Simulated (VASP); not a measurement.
# NiIr4N8 (a cell with a defect) in VASP: single point with PBE

Aim: the single point of NiIr4N8 (a cell with a defect) with PBE.

All numbers are computed with VASP 6.6.1; they aren't measurements. Logs are shortened: lines on timing, memory, paths and dates and some standing lists are left out, and cuts for length are marked.

## (1) Starting point

The cell holds a defect, 13 atoms: a = 3.775 Å, b = 6.662 Å, c = 5.199 Å, α = 90.35°, β = 111.55°, γ = 89.64°.

The cell was built by a generator and needn't be a form met in nature.

## (2) Single point, PBE

The input, INCAR:

```
ALGO     = Fast           # electronic algorithm
EDIFF    = 1E-7           # SCF threshold, eV
ENCUT    = 520            # plane-wave cutoff, eV
GGA      = PE             # functional
ISIF     = 2              # what is computed and relaxed
ISMEAR   = -1             # smearing method
LASPH    = T              # aspherical terms in the spheres
LCHARG   = F              # write CHGCAR
LREAL    = F              # projectors in reciprocal space
LWAVE    = F              # write WAVECAR
NBANDS   = 55             # bands
NELECT   = 84.0         
NELM     = 60             # most SCF steps
PREC     = Accurate       # precision mode
SIGMA    = 0.1            # smearing width, eV
```

The input, KPOINTS:

```
Automatic mesh
0
Gamma
  5 3 4
  0 0 0.5
```

The input, POSCAR:

```
NiIr4N8
1.0
    3.7744920000      0.0118260000     -0.0092040000
    0.0209000000      6.6623750000     -0.0138540000
   -1.8980400000     -0.0158670000      4.8402500000
Ir N Ni
4 8 1
Direct
    0.3411910000      0.3747060000      0.1749530000
    0.6461450000      0.8502980000      0.2982300000
    0.6668630000      0.6632400000      0.8117520000
    0.4015810000      0.1873470000      0.7335860000
    0.2032280000      0.0614550000      0.0439990000
    0.8440740000      0.5407990000      0.4639180000
    0.8177550000      0.9631970000      0.9523480000
    0.1597700000      0.4637080000      0.5111540000
    0.2048530000      0.6397340000      0.0047960000
    0.7004120000      0.1420670000      0.4686680000
    0.7487730000      0.3686560000      0.9668160000
    0.2490350000      0.8457640000      0.5164280000
    0.0789410000      0.8691080000      0.7563320000
```

Potentials or basis: VASP PAW PBE potentials, release 64 (Ir, N, Ni).

The run is started by

```bash
> cat potpaw_PBE.64/Ir/POTCAR potpaw_PBE.64/N/POTCAR potpaw_PBE.64/Ni/POTCAR > POTCAR
> mpirun -np 1 vasp_std > vasp.out
```

OUTCAR:

```text
EDIFF = 1E-7
   ENCUT = 520
   GGA = PE
   ISIF = 2
   ISMEAR = -1
   LASPH = T
   LREAL = F
   NELECT = 84.0
   NELM = 60
   PREC = Accurate

 ion  position               nearest neighbor table
   1  0.341  0.375  0.175-   9 1.96  11 2.10   8 2.18  11 2.18   5 2.20   6 2.24  10 2.25   4 2.69
                             4 3.10   3 3.19   3 3.25   2 3.35
   2  0.646  0.850  0.298-  10 2.11  12 2.14  12 2.19   5 2.21   6 2.25   7 2.26   9 2.28  13 2.34
                             3 2.84  13 2.85   3 2.93   1 3.35
   3  0.667  0.663  0.812-   9 1.91  11 2.10   7 2.13  12 2.13  13 2.18   6 2.29   9 2.32   8 2.38
                            13 2.53   2 2.84   2 2.93   1 3.19   1 3.25   4 3.31
   4  0.402  0.187  0.734-  11 1.87  10 2.10   7 2.16   5 2.19   8 2.19  13 2.48  12 2.51  10 2.51
                             1 2.69   1 3.10   3 3.31
   5  0.203  0.061  0.044-   7 1.51  13 1.89   4 2.19   1 2.20   2 2.21
   6  0.844  0.541  0.464-   8 1.23   1 2.24   2 2.25   3 2.29
   7  0.818  0.963  0.952-   5 1.51  13 1.77   3 2.13   4 2.16   2 2.26
   8  0.160  0.464  0.511-   6 1.23   1 2.18   4 2.19   3 2.38
   9  0.205  0.640  0.005-   3 1.91  13 1.95   1 1.96   2 2.28   3 2.32
  10  0.700  0.142  0.469-   4 2.10   2 2.11   1 2.25   4 2.51
  11  0.749  0.369  0.967-   4 1.87   1 2.10   3 2.10   1 2.18
  12  0.249  0.846  0.516-  13 1.61   3 2.13   2 2.14   2 2.19   4 2.51
  13  0.079  0.869  0.756-  12 1.61   7 1.77   5 1.89   9 1.95   3 2.18   2 2.34   4 2.48   3 2.53
                             2 2.85

  LATTYP: Found a triclinic cell.
 ALAT       =     7.4629478285
 B/A-ratio  =     0.5057682078
 C/A-ratio  =     1.5705973893
 COS(alpha) =     0.0002922576
 COS(beta)  =     0.5333305244
 COS(gamma) =     0.7616828313

  Lattice vectors:

 A1 = (   5.6725320000,   0.0276930000,  -4.8494540000)
 A2 = (   3.7744920000,   0.0118260000,  -0.0092040000)
 A3 = (   0.0006880000,  -6.6424670000,  -9.6574420000)

Analysis of symmetry for initial positions (statically):
=====================================================================
 Subroutine PRICEL returns:
 Original cell was already a primitive cell.

 Routine SETGRP: Setting up the symmetry group for a
 triclinic supercell.

 Subroutine GETGRP returns: Found  1 space group operations
 (whereof  1 operations were pure point group operations)
 out of a pool of  2 trial point group operations.

The static configuration has the point symmetry C_1 .

Analysis of symmetry for dynamics (positions and initial velocities):
=====================================================================
 Subroutine PRICEL returns:
 Original cell was already a primitive cell.

 Routine SETGRP: Setting up the symmetry group for a
 triclinic supercell.

 Subroutine GETGRP returns: Found  1 space group operations
 (whereof  1 operations were pure point group operations)
 out of a pool of  2 trial point group operations.

The dynamic configuration has the point symmetry C_1 .

 Subroutine INISYM returns: Found  1 space group operations
 (whereof  1 operations are pure point group operations),
 and found     1 'primitive' translations

----------------------------------------------------------------------------------------

                                     Primitive cell

  volume of cell :     121.6001

  direct lattice vectors                    reciprocal lattice vectors
     3.774492000  0.011826000 -0.009204000     0.265191819 -0.000615672  0.103989445
     0.020900000  6.662375000 -0.013854000    -0.000469529  0.150098738  0.000307925
    -1.898040000 -0.015867000  4.840250000     0.000502933  0.000428449  0.206799522

  length of vectors
     3.774521748  6.662422186  5.199117970     0.284852391  0.150099788  0.206800577

  position of ions in fractional coordinates (direct lattice)
     0.341191000  0.374706000  0.174953000
     0.646145000  0.850298000  0.298230000
     0.666863000  0.663240000  0.811752000
     0.401581000  0.187347000  0.733586000
     0.203228000  0.061455000  0.043999000
     0.844074000  0.540799000  0.463918000
     0.817755000  0.963197000  0.952348000
[... 29 lines left out ...]
 generate k-points for:    5    3    4

 Generating k-lattice:

  Cartesian coordinates                     Fractional coordinates (reciprocal lattice)
     0.053038364 -0.000123134  0.020797889     0.200000000 -0.000000000  0.000000000
    -0.000156510  0.050032913  0.000102642    -0.000000000  0.333333333 -0.000000000
     0.000125733  0.000107112  0.051699880     0.000000000  0.000000000  0.250000000

  Length of vectors
     0.056970478  0.050033263  0.051700144

  Shift w.r.t. Gamma in fractional coordinates (k-lattice)
     0.000000000  0.000000000  0.500000000

 Subroutine IBZKPT returns following result:
 ===========================================

 Found     30 irreducible k-points:

 Following reciprocal coordinates:
            Coordinates               Weight
  0.000000  0.000000  0.125000      2.000000
  0.200000  0.000000  0.125000      2.000000
  0.400000  0.000000  0.125000      2.000000
 -0.400000 -0.000000  0.125000      2.000000
 -0.200000 -0.000000  0.125000      2.000000
 -0.000000  0.333333  0.125000      2.000000
[... 16 lines left out ...]
  0.400000  0.333333  0.375000      2.000000
 -0.400000  0.333333  0.375000      2.000000
 [... further k-points ...]
   k-points           NKPTS =     30   k-points in BZ     NKDIM =     30   number of bands    NBANDS=     55
   number of dos      NEDOS =    301   number of ions     NIONS =     13
   total plane-waves  NPLWV =  56000
   dimension x,y,z NGX =    28 NGY =   50 NGZ =   40
   dimension x,y,z NGXF=    56 NGYF=  100 NGZF=   80
   ions per type =               4   8   1
   NGX,Y,Z   is equivalent  to a cutoff of  12.33, 12.48, 12.79 a.u.
   NGXF,Y,Z  is equivalent  to a cutoff of  24.66, 24.95, 25.58 a.u.
 SYSTEM =  unknown system
   PREC   = accura    normal or accurate (medium, high low for compatibility)
   ISTART =      0    job   : 0-new  1-cont  2-samecut
   ICHARG =      2    charge: 1-file 2-atom 10-const
   ISPIN  =      1    spin polarized calculation?
   LNONCOLLINEAR =      F non collinear calculations
   LSORBIT =      F    spin-orbit coupling
   LASPH  =      T    aspherical Exc in radial PAW
   ENCUT  =  520.0 eV  38.22 Ry    6.18 a.u.   7.02 12.39  9.67*2*pi/ulx,y,z
   NELM   =     60;   NELMIN=  2; NELMDL= -5     # of ELM steps
   EDIFF  = 0.1E-06   stopping-criterion for ELM
   LREAL  =      F    real-space projection
   EDIFFG = 0.1E-05   stopping-criterion for IOM
   NSW    =      0    number of steps for IOM
   IBRION =     -1    ionic relax: 0-MD 1-quasi-New 2-CG
   NFREE  =      0    steps in history (QN), initial steepest desc. (CG)
   ISIF   =      2    stress and relaxation
   ISYM   =      2    0-nonsym 1-usesym 2-fastsym
   POTIM  = 0.5000    time-step for ionic-motion
   TEBEG  =    0.0;   TEEND  =   0.0 temperature during run
   PSTRESS=    0.0 pullay stress
   NELECT =      84.0000    total number of electrons
   NUPDOWN=      -1.0000    fix difference up-down
   EMIN   =  10.00;   EMAX   =-10.00  energy-range for DOS
   EFERMI =   0.00;   METHOD = LEGACY
   ISMEAR =    -1;   SIGMA  =   0.10  broadening in eV -4-tet -1-fermi 0-gaus
   EFERMI_NEDOS =   21; number of points for ismear=-14 and -15
   IALGO  =     68    algorithm
   IMIX   =      4    mixing-type and parameters
     AMIX     =   0.40;   BMIX     =  1.00
     AMIX_MAG =   1.60;   BMIX_MAG =  1.00
  volume/ion in A,a.u.               =       9.35        63.12
  Fermi-wavevector in a.u.,A,eV,Ry     =   1.447183  2.734779 28.495191  2.094337
  Thomas-Fermi vector in A             =   2.565167
   LORBIT       =      0    0 simple, 1 ext, 2 COOP (PROOUT), +10 PAW based schemes
   GGA     = PE    functional components
   LHFCALC =     F    Hartree Fock is set to
   AEXX    =    0.0000 exact exchange contribution
   IVDW    =     0    specifies the selected vdW correction
   LEPSILON=     F    determine dielectric tensor
   LRPA    =     F    only Hartree local field effects (RPA)
 non-spin polarized calculation
 RMM-DIIS sequential band-by-band and
  energy-cutoff  :      520.00
  volume of cell :      121.60
 maximum number of plane-waves:      3291
   NGX = 15   NGY = 25   NGZ = 19

 number of electron      83.9999997 magnetization

 Free energy of the ion-electron system (eV)
  ---------------------------------------------------
  ext. energy  EPLUGINS =         0.00000000
  ---------------------------------------------------
  free energy    TOTEN  =      -107.31692562 eV

  energy without entropy =     -107.08741454  energy(sigma->0) =     -107.20217008

 E-fermi :   8.7215     XC(G=0): -13.0497

 val. band max:        8.7181096723   @ k =   0.2000   0.0000   0.1250
 cond. band min:       8.7273292713   @ k =  -0.2000  -0.0000   0.1250
 fundamental gap:      0.0092195990
 Fermi energy:         8.7215299733

 k-point     1 :       0.0000    0.0000    0.1250
  band No.  band energies     occupation
      1     -12.8598      2.00000
      2     -11.1242      2.00000
      3      -8.0819      2.00000
      4      -7.2551      2.00000
      5      -6.9307      2.00000
      6      -5.8426      2.00000
[... 1357 lines left out ...]
     53      11.8079      0.00000
     54      12.0265      0.00000

 [... further k-points ...]

 [bands above 54 left out]

------------------------ aborting loop because EDIFF is reached ----------------------------------------

  FORCE on cell =-STRESS in cart. coord.  units (eV):
  Direction    XX          YY          ZZ          XY          YZ          ZX
  --------------------------------------------------------------------------------------
  -------------------------------------------------------------------------------------
  Total      -15.3101376     -9.3731081     -9.2586182      7.2378391      2.6908398     -5.9529056
  in kB     -201.7232200   -123.4981422   -121.9896463     95.3642777     35.4539511    -78.4342576
  external PRESSURE =    -149.0703362 kB  Pullay stress =       0.0000000 kB

 VOLUME and BASIS-vectors are now :
 -----------------------------------------------------------------------------
  energy-cutoff  :      520.00
  volume of cell :      121.60
      direct lattice vectors                 reciprocal lattice vectors
     3.774492000  0.011826000 -0.009204000     0.265191819 -0.000615672  0.103989445
     0.020900000  6.662375000 -0.013854000    -0.000469529  0.150098738  0.000307925
    -1.898040000 -0.015867000  4.840250000     0.000502933  0.000428449  0.206799522

 POSITION                                       TOTAL-FORCE (eV/Angst)
 -----------------------------------------------------------------------------------
      0.96359      2.49769      0.83848        -0.087825     -1.395913      1.339747
      1.89059      5.66791      1.42578        -1.463836      0.969028     -2.133783
      0.99019      4.41376      3.91376        -2.924740     -5.108591      0.661915
      0.12730      1.24129      3.54445         1.131909     -1.552384     -1.569556
      0.68486      0.41114      0.21024        -0.849320     -1.068033      1.155941
      2.31672      3.60563      2.23022        -1.480141     -0.577485     -1.041333
      1.29915      6.41174      4.58873        -1.734577      4.377212      2.492247
     -0.35745      3.08318      2.46622         0.603137     -0.687304     -0.001670
      0.77748      4.26449      0.01247         1.897403     -0.295586      1.176517
      1.75712      0.94735      2.26006        -0.272556      0.615127      0.111090
      0.99889      2.44964      4.66763        -0.241501      1.936505      0.838755
     -0.02254      5.62955      2.48563         4.298065      0.133914     -4.625797
     -1.11942      5.77926      3.64807         1.123981      2.653510      1.595928
 -----------------------------------------------------------------------------------
    total drift:                               -0.000485      0.000555      0.000753

  FREE ENERGIE OF THE ION-ELECTRON SYSTEM (eV)
  ---------------------------------------------------
  free  energy   TOTEN  =      -107.3169256239 eV

  energy  without entropy=     -107.0874145362  energy(sigma->0) =     -107.20217008
```

It took 3.8 min on 1 thread of AMD EPYC 9R45 (Zen 5), shared host; peak memory 0.3 GiB.

What came out:

```yaml
Free_energy: -107.3169 eV
Largest_force: 6.316 eV/Å
Band_gap_on_the_k_mesh: none (metal or under the smearing width)
```

Forces on the atoms (eV/Å):
```
Ir  -0.088 -1.396  1.340
Ir  -1.464  0.969 -2.134
Ir  -2.925 -5.109  0.662
Ir   1.132 -1.552 -1.570
N   -0.849 -1.068  1.156
N   -1.480 -0.577 -1.041
N   -1.735  4.377  2.492
N    0.603 -0.687 -0.002
N    1.897 -0.296  1.177
N   -0.273  0.615  0.111
N   -0.242  1.937  0.839
N    4.298  0.134 -4.626
Ni   1.124  2.654  1.596
```

Levels at points of the mesh, in eV from the Fermi level:
```
           k point  band 39  band 40  band 41  band 42  band 43  band 44  band 45  band 46
(0.00, 0.00, 0.12)    -0.96    -0.75    -0.44     0.02     0.16     0.50     0.61     1.01
```

Caveat: the cell carries a net charge on a neutralising background, which shifts energy and pressure; the cell is charged against a uniform background, so pressure and absolute levels hang on convention; the standard files for N, O and F lose accuracy on very short bonds; the run has no spin polarisation. Spin polarisation is off, so any magnetic state and its effect on volume and gap are missing.
